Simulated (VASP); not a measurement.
Here is the system:

```yaml
crystal:
  lattice:
    - [-3.35162, 4.74261, 2.94698]
    - [3.35162, -4.74261, 2.94698]
    - [3.35162, 4.74261, -2.94698]
  atoms:
    - { symbol: Si, position: [0.75000, 0.75000, 0.00000] }
    - { symbol: Si, position: [0.25000, 0.25000, 0.00000] }
    - { symbol: Se, position: [0.37364, 0.68927, 0.06291] }
    - { symbol: Se, position: [0.62636, 0.31073, 0.93709] }
    - { symbol: Se, position: [0.12636, 0.18927, 0.31563] }
    - { symbol: Se, position: [0.87364, 0.81073, 0.68437] }
```

All values below come from PBE GGA, VASP's PBE PAW potentials (set 64) (plane waves; VASP). Settings: 300 eV cut-off, 3×3×3 Γ-centred mesh, Fermi-Dirac smearing of 0.020 eV, potentials Si Se.

Question: Give the stress tensor in GPa (positive for a compressed cell).

Answer: 
```
1.42  0.00  0.00
0.00  1.50  0.00
0.00  0.00  1.74
```
The pressure is its mean diagonal, 1.55 GPa.

The structure comes from a computed database's SiSe2 entry; how it stands against other phases isn't given here. The cell was not relaxed at this level. The k-mesh is coarse (spacing up to 0.47 per Å, 2π included), so the numbers may not be converged in it.
